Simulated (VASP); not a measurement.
# B9Pd28N9 in VASP: single point with PBE+D3(BJ)

Aim: the single point of B9Pd28N9 with PBE+D3(BJ).

Everything below comes from runs of VASP 6.6.1. Logs are shortened: lines on timing, memory, paths and dates and some standing lists are left out, and cuts for length are marked.

### Step 1. The cell of the first run

The cell holds a slab with vacuum, 46 atoms: a = 7.536 Å, b = 7.536 Å, c = 24.174 Å, α = 90.00°, β = 90.00°, γ = 120.00°.

### Step 2. Single point, PBE+D3(BJ)

Contents of INCAR:

```
  PREC = Accurate
  ENCUT = 520
  EDIFF = 1E-6
  ISMEAR = -1
  SIGMA = 0.1
  LREAL = Auto
  LASPH = True
  NELM = 100
  ALGO = Normal
  ISIF = 2
  LWAVE = False
  LCHARG = False
  GGA = PE
  IVDW = 12
  NBANDS = 205
  KPAR = 2
  NCORE = 2
```

Contents of KPOINTS:

```
Automatic mesh
0
Gamma
  3 3 1
```

Contents of POSCAR:

```
B9Pd28N9
1.0
    7.5360000000      0.0000000000      0.0000000000
   -3.7680000000      6.5263700000      0.0000000000
    0.0000000000      0.0000000000     24.1742800000
Pd B N
28 9 9
Direct
    0.0493100000      0.2371600000      0.3100300000
    0.9992400000      0.0013300000      0.4033900000
    0.0934300000      0.4763500000      0.4932000000
    0.0456800000      0.2380100000      0.5837700000
    0.4754700000      0.3803600000      0.3107200000
    0.4269800000      0.1425900000      0.4039800000
    0.5224700000      0.6180800000      0.4933600000
    0.4746700000      0.3816400000      0.5847800000
    0.3340000000      0.6656200000      0.3102000000
    0.2842700000      0.4281600000      0.4045600000
    0.3800100000      0.9051500000      0.4933800000
    0.3321700000      0.6664500000      0.5840500000
    0.1891700000      0.9527400000      0.3109300000
    0.1436900000      0.7139900000      0.4039800000
    0.2373200000      0.1908200000      0.4933200000
    0.1897900000      0.9530400000      0.5837900000
    0.9053900000      0.5247600000      0.3103700000
    0.8558000000      0.2839600000      0.4042000000
    0.9520600000      0.7618400000      0.4930400000
    0.9049700000      0.5244000000      0.5845800000
    0.7618600000      0.8114400000      0.3104600000
    0.7142600000      0.5721800000      0.4043100000
    0.8077600000      0.0469800000      0.4933300000
    0.7611900000      0.8087600000      0.5837500000
    0.6199300000      0.0965800000      0.3103800000
    0.5685100000      0.8566700000      0.4046900000
    0.6653100000      0.3329600000      0.4934900000
    0.6171900000      0.0939000000      0.5847500000
    0.9986200000      0.9985900000      0.7030100000
    0.9988800000      0.3318600000      0.7014500000
    0.9988100000      0.6657500000      0.7014700000
    0.3316300000      0.9983300000      0.7014000000
    0.3314700000      0.3316100000      0.7014000000
    0.3319600000      0.6652700000      0.7013700000
    0.6656200000      0.9984200000      0.7014300000
    0.6653300000      0.3319500000      0.6997600000
    0.6653800000      0.6656100000      0.7014200000
    0.2207400000      0.1094600000      0.7033600000
    0.2208000000      0.4429600000      0.7028600000
    0.2208100000      0.7764200000      0.7028700000
    0.5543500000      0.1096500000      0.7008500000
    0.5539800000      0.4428900000      0.7008300000
    0.5542700000      0.7764100000      0.7028600000
    0.8877400000      0.1098300000      0.7034100000
    0.8875800000      0.4432600000      0.7009500000
    0.8873900000      0.7764800000      0.7034200000
```

Potentials or basis: VASP PAW PBE potentials, release 64 (Pd, B, N).

Run with:

```sh
> cat potpaw_PBE.64/Pd/POTCAR potpaw_PBE.64/B/POTCAR potpaw_PBE.64/N/POTCAR > POTCAR
> mpirun -np 4 vasp_std > vasp.out
```

OUTCAR:

```text
PREC = Accurate
   ENCUT = 520
   EDIFF = 1E-6
   ISMEAR = -1
   LREAL = Auto
   LASPH = True
   NELM = 100
   ISIF = 2
   GGA = PE
   IVDW = 12
 IVDW          = 12

 ion  position               nearest neighbor table
   1  0.049  0.237  0.310-   2 2.78  10 2.81  18 2.82  13 2.82   5 2.83  21 2.83   9 2.85  25 2.86
                            17 2.87
   2  0.999  0.001  0.403-  15 2.72  23 2.72  19 2.73  13 2.78   1 2.78  21 2.78  18 2.83  10 2.84
                             6 2.84  22 2.85  26 2.86  14 2.87
   3  0.093  0.476  0.493-  10 2.70  14 2.71  18 2.71   4 2.74  12 2.75  20 2.75  19 2.84  27 2.84
                            11 2.85  23 2.85  15 2.85   7 2.85
   4  0.046  0.238  0.584-  23 2.74   3 2.74  15 2.74  20 2.84  28 2.85  12 2.85  16 2.85   8 2.85
                            24 2.85
   5  0.475  0.380  0.311-   6 2.79  22 2.80  10 2.81   1 2.83   9 2.84  25 2.84  13 2.84  17 2.86
                            21 2.86
   6  0.427  0.143  0.404-  15 2.71  11 2.71  27 2.72  13 2.78   5 2.79  25 2.80  26 2.84   2 2.84
                            14 2.85  10 2.85  18 2.85  22 2.86
   7  0.522  0.618  0.493-  10 2.70  26 2.71  22 2.71  24 2.74  12 2.74   8 2.75  15 2.84  27 2.84
                            23 2.85   3 2.85  19 2.85  11 2.86
   8  0.475  0.382  0.585-   7 2.75  15 2.75  27 2.76  12 2.84  24 2.84  16 2.85   4 2.85  20 2.86
                            28 2.86
   9  0.334  0.666  0.310-  14 2.80  26 2.81  10 2.81   5 2.84  21 2.84   1 2.85  17 2.85  25 2.86
                            13 2.87
  10  0.284  0.428  0.405-  15 2.70   7 2.70   3 2.70   5 2.81   9 2.81   1 2.81  14 2.84   2 2.84
                            18 2.85  26 2.85   6 2.85  22 2.86
  11  0.380  0.905  0.493-  26 2.70  14 2.71   6 2.71  16 2.73  12 2.74  28 2.75  19 2.84  27 2.84
                            23 2.84  15 2.85   3 2.85   7 2.86
[... 35 lines left out ...]
  30  0.999  0.332  0.701-  39 1.45  44 1.45  45 1.45
  31  0.999  0.666  0.701-  40 1.45  46 1.45  45 1.45
  32  0.332  0.998  0.701-  40 1.45  38 1.45  41 1.45
  33  0.331  0.332  0.701-  39 1.45  38 1.45  42 1.45
  34  0.332  0.665  0.701-  40 1.45  43 1.45  39 1.45
[... 10 lines left out ...]
  45  0.888  0.443  0.701-  36 1.45  31 1.45  30 1.45
  46  0.887  0.776  0.703-  29 1.45  37 1.45  31 1.45

  LATTYP: Found a hexagonal cell.
 ALAT       =     7.5360000000
 C/A-ratio  =     3.2078397028

  Lattice vectors:

 A1 = (   7.5360000000,   0.0000000000,   0.0000000000)
 A2 = (  -3.7680000000,   6.5263700000,   0.0000000000)
 A3 = (   0.0000000000,   0.0000000000,  24.1742800000)

Analysis of symmetry for initial positions (statically):
=====================================================================
 Subroutine PRICEL returns:
 Original cell was already a primitive cell.

 Routine SETGRP: Setting up the symmetry group for a
 hexagonal supercell.

 Subroutine GETGRP returns: Found  1 space group operations
 (whereof  1 operations were pure point group operations)
 out of a pool of 24 trial point group operations.

The static configuration has the point symmetry C_1 .

Analysis of symmetry for dynamics (positions and initial velocities):
=====================================================================
 Subroutine PRICEL returns:
 Original cell was already a primitive cell.

 Routine SETGRP: Setting up the symmetry group for a
 hexagonal supercell.

 Subroutine GETGRP returns: Found  1 space group operations
 (whereof  1 operations were pure point group operations)
 out of a pool of 24 trial point group operations.

The dynamic configuration has the point symmetry C_1 .

 Subroutine INISYM returns: Found  1 space group operations
 (whereof  1 operations are pure point group operations),
 and found     1 'primitive' translations

----------------------------------------------------------------------------------------

                                     Primitive cell

  volume of cell :    1188.9569

  direct lattice vectors                    reciprocal lattice vectors
     7.536000000  0.000000000  0.000000000     0.132696391  0.076612267  0.000000000
    -3.768000000  6.526370000  0.000000000     0.000000000  0.153224534  0.000000000
     0.000000000  0.000000000 24.174280000     0.000000000  0.000000000  0.041366279

  length of vectors
     7.536000000  7.536002214 24.174280000     0.153224579  0.153224534  0.041366279

  position of ions in fractional coordinates (direct lattice)
     0.049310000  0.237160000  0.310030000
     0.999240000  0.001330000  0.403390000
     0.093430000  0.476350000  0.493200000
     0.045680000  0.238010000  0.583770000
     0.475470000  0.380360000  0.310720000
     0.426980000  0.142590000  0.403980000
[... 38 lines left out ...]
     0.887580000  0.443260000  0.700950000
     0.887390000  0.776480000  0.703420000

  ion indices of the primitive-cell ions
   primitive index   ion index
                 1           1
                 2           2
                 3           3
                 4           4
                 5           5
                 6           6
[... 38 lines left out ...]
                45          45
                46          46

----------------------------------------------------------------------------------------

 KPOINTS: Automatic mesh

Automatic generation of k-mesh.
 Grid dimensions read from file:
 generate k-points for:    3    3    1

 Generating k-lattice:

  Cartesian coordinates                     Fractional coordinates (reciprocal lattice)
     0.044232130  0.025537422  0.000000000     0.333333333  0.000000000  0.000000000
     0.000000000  0.051074845  0.000000000     0.000000000  0.333333333  0.000000000
     0.000000000  0.000000000  0.041366279     0.000000000  0.000000000  1.000000000

  Length of vectors
     0.051074860  0.051074845  0.041366279

  Shift w.r.t. Gamma in fractional coordinates (k-lattice)
     0.000000000  0.000000000  0.000000000

 Subroutine IBZKPT returns following result:
 ===========================================

 Found      5 irreducible k-points:

 Following reciprocal coordinates:
            Coordinates               Weight
  0.000000  0.000000  0.000000      1.000000
  0.333333  0.000000  0.000000      2.000000
  0.000000  0.333333  0.000000      2.000000
 -0.333333  0.333333  0.000000      2.000000
  0.333333  0.333333  0.000000      2.000000
   k-points           NKPTS =      5   k-points in BZ     NKDIM =      5   number of bands    NBANDS=    205
   number of dos      NEDOS =    301   number of ions     NIONS =     46
   total plane-waves  NPLWV = 564480
   dimension x,y,z NGX =    56 NGY =   56 NGZ =  180
   dimension x,y,z NGXF=   112 NGYF=  112 NGZF=  360
   ions per type =              28   9   9
   NGX,Y,Z   is equivalent  to a cutoff of  12.35, 12.35, 12.38 a.u.
   NGXF,Y,Z  is equivalent  to a cutoff of  24.71, 24.71, 24.76 a.u.
 SYSTEM =  unknown system
   PREC   = accura    normal or accurate (medium, high low for compatibility)
   ISTART =      0    job   : 0-new  1-cont  2-samecut
   ICHARG =      2    charge: 1-file 2-atom 10-const
   ISPIN  =      1    spin polarized calculation?
   LNONCOLLINEAR =      F non collinear calculations
   LSORBIT =      F    spin-orbit coupling
   LASPH  =      T    aspherical Exc in radial PAW
   ENCUT  =  520.0 eV  38.22 Ry    6.18 a.u.  14.01 14.01 44.95*2*pi/ulx,y,z
   NELM   =    100;   NELMIN=  2; NELMDL= -5     # of ELM steps
   EDIFF  = 0.1E-05   stopping-criterion for ELM
   LREAL  =      T    real-space projection
   EDIFFG = 0.1E-04   stopping-criterion for IOM
   NSW    =      0    number of steps for IOM
   IBRION =     -1    ionic relax: 0-MD 1-quasi-New 2-CG
   NFREE  =      0    steps in history (QN), initial steepest desc. (CG)
   ISIF   =      2    stress and relaxation
   ISYM   =      2    0-nonsym 1-usesym 2-fastsym
   POTIM  = 0.5000    time-step for ionic-motion
   TEBEG  =    0.0;   TEEND  =   0.0 temperature during run
   PSTRESS=    0.0 pullay stress
   NELECT =     352.0000    total number of electrons
   NUPDOWN=      -1.0000    fix difference up-down
   EMIN   =  10.00;   EMAX   =-10.00  energy-range for DOS
   EFERMI =   0.00;   METHOD = LEGACY
   ISMEAR =    -1;   SIGMA  =   0.10  broadening in eV -4-tet -1-fermi 0-gaus
   EFERMI_NEDOS =   21; number of points for ismear=-14 and -15
   IALGO  =     38    algorithm
   IMIX   =      4    mixing-type and parameters
     AMIX     =   0.40;   BMIX     =  1.00
     AMIX_MAG =   1.60;   BMIX_MAG =  1.00
  volume/ion in A,a.u.               =      25.85       174.42
  Fermi-wavevector in a.u.,A,eV,Ry     =   1.091106  2.061892 16.197908  1.190513
  Thomas-Fermi vector in A             =   2.227345
   LORBIT       =      0    0 simple, 1 ext, 2 COOP (PROOUT), +10 PAW based schemes
   GGA     = PE    functional components
   LHFCALC =     F    Hartree Fock is set to
   AEXX    =    0.0000 exact exchange contribution
   IVDW    =    12    specifies the selected vdW correction
   LEPSILON=     F    determine dielectric tensor
   LRPA    =     F    only Hartree local field effects (RPA)
 non-spin polarized calculation
  energy-cutoff  :      520.00
  volume of cell :     1188.96
 maximum number of plane-waves:     32100
   NGX = 29   NGY = 29   NGZ = 89

 number of electron     352.0000021 magnetization

 Free energy of the ion-electron system (eV)
  ---------------------------------------------------
  ext. energy  EPLUGINS =         0.00000000
  ---------------------------------------------------
  free energy    TOTEN  =      -296.56310699 eV

  energy without entropy =     -294.56216898  energy(sigma->0) =     -295.56263799

 E-fermi :   1.4794     XC(G=0):  -6.6576

 val. band max:        1.4580231086   @ k =   0.0000   0.3333   0.0000
 cond. band min:       1.4939903148   @ k =   0.0000   0.0000   0.0000
 fundamental gap:      0.0359672062
 Fermi energy:         1.4794032256

 k-point     1 :       0.0000    0.0000    0.0000
  band No.  band energies     occupation
      1     -17.9501      2.00000
      2     -16.0436      2.00000
      3     -16.0371      2.00000
      4     -16.0355      2.00000
      5     -16.0013      2.00000
      6     -16.0006      2.00000
[... 944 lines left out ...]
    187       3.0489      0.00000
    188       3.0516      0.00000
 [bands above 188 left out]

------------------------ aborting loop because EDIFF is reached ----------------------------------------

 Edisp (eV)  -16.72371

 E8    (eV) :    -7.2308

  FORCE on cell =-STRESS in cart. coord.  units (eV):
  Direction    XX          YY          ZZ          XY          YZ          ZX
  --------------------------------------------------------------------------------------
  -------------------------------------------------------------------------------------
  Total     -36.41549   -36.34266    -5.30767     0.04639     0.01593     0.08035
  in kB     -49.07165   -48.97351    -7.15234     0.06251     0.02146     0.10828
  external pressure =      -35.07 kB  Pullay stress =        0.00 kB

 VOLUME and BASIS-vectors are now :
 -----------------------------------------------------------------------------
  energy-cutoff  :      520.00
  volume of cell :     1188.96
      direct lattice vectors                 reciprocal lattice vectors
     7.536000000  0.000000000  0.000000000     0.132696391  0.076612267  0.000000000
    -3.768000000  6.526370000  0.000000000     0.000000000  0.153224534  0.000000000
     0.000000000  0.000000000 24.174280000     0.000000000  0.000000000  0.041366279

 POSITION                                       TOTAL-FORCE (eV/Angst)
 -----------------------------------------------------------------------------------
     -0.52202      1.54779      7.49475        -0.094704      0.083879      0.325542
      7.52526      0.00868      9.75166         0.004356     -0.072101     -0.122686
     -1.09080      3.10884     11.92275        -0.000988     -0.001302      0.005405
     -0.55258      1.55334     14.11222        -0.004625     -0.001261      0.002484
      2.14995      2.48237      7.51143         0.035417      0.043911      0.303001
      2.68044      0.93060      9.76593         0.039972      0.029135     -0.272787
[... 38 lines left out ...]
      5.01860      2.89288     16.94496         0.002427      0.006813     -0.003047
      3.76159      5.06760     17.00467        -0.003070     -0.003062      0.010693
 -----------------------------------------------------------------------------------
    total drift:                               -0.013758     -0.001609     -0.020022

  FREE ENERGIE OF THE ION-ELECTRON SYSTEM (eV)
  ---------------------------------------------------
  free  energy   TOTEN  =      -313.2868179317 eV

  energy  without entropy=     -311.2858799176  energy(sigma->0) =     -312.28634892
```

Run time: 60 min. Hardware: 4 MPI ranks of Intel Xeon Platinum 8259CL at 2.50GHz (Skylake/Cascade Lake), shared host; peak memory 0.9 GiB.

What came out:

```
Free energy                : -313.2868 eV
Largest force              : 0.445 eV/Å
Band gap on the k mesh     : zero (bands 176 and 177 overlap by 0.06 eV)
Dispersion energy per atom : -0.364 eV
```

Forces on the atoms (eV/Å):
```
Pd  -0.095  0.084  0.326
Pd   0.004 -0.072 -0.123
Pd  -0.001 -0.001  0.005
Pd  -0.005 -0.001  0.002
Pd   0.035  0.044  0.303
Pd   0.040  0.029 -0.273
Pd   0.004  0.000  0.001
Pd  -0.003 -0.001  0.021
Pd  -0.030  0.035  0.350
Pd   0.026  0.009 -0.406
Pd   0.000  0.002  0.002
Pd   0.001 -0.001 -0.011
Pd   0.082 -0.049  0.236
Pd  -0.094 -0.007 -0.322
Pd   0.001  0.002  0.003
Pd   0.001  0.005  0.005
Pd  -0.004 -0.027  0.349
Pd  -0.034  0.075 -0.368
Pd   0.000 -0.001  0.002
Pd   0.000  0.002  0.019
Pd  -0.022 -0.070  0.323
Pd   0.002 -0.021 -0.374
Pd  -0.001 -0.002  0.002
Pd   0.001 -0.004  0.004
Pd  -0.009 -0.030  0.335
Pd   0.094  0.004 -0.435
Pd   0.001  0.001 -0.006
Pd   0.002 -0.001  0.020
B    0.000  0.002 -0.007
B   -0.001 -0.005 -0.010
B   -0.012  0.001 -0.010
B   -0.003  0.003 -0.011
B   -0.002 -0.009 -0.012
B    0.001 -0.002  0.008
B    0.007  0.005 -0.008
B    0.000 -0.004  0.003
B    0.005  0.003 -0.011
N    0.005  0.000  0.013
N    0.003 -0.001  0.013
N    0.004  0.002  0.013
N    0.004 -0.003 -0.003
N   -0.008 -0.001 -0.001
N   -0.002  0.001  0.013
N    0.004  0.006  0.012
N    0.002  0.007 -0.003
N   -0.003 -0.003  0.011
```

Levels at points of the mesh, in eV from the Fermi level:
```
           k point  band 175  band 176  band 177  band 178  band 179  band 180
(0.00, 0.00, 0.00)      0.02      0.02      0.03      0.03      0.03      0.86
```

Caveat: there is no dipole correction, which matters where the two faces differ.

The gap in the log of VASP goes by the Fermi energy; the results here count the filled bands.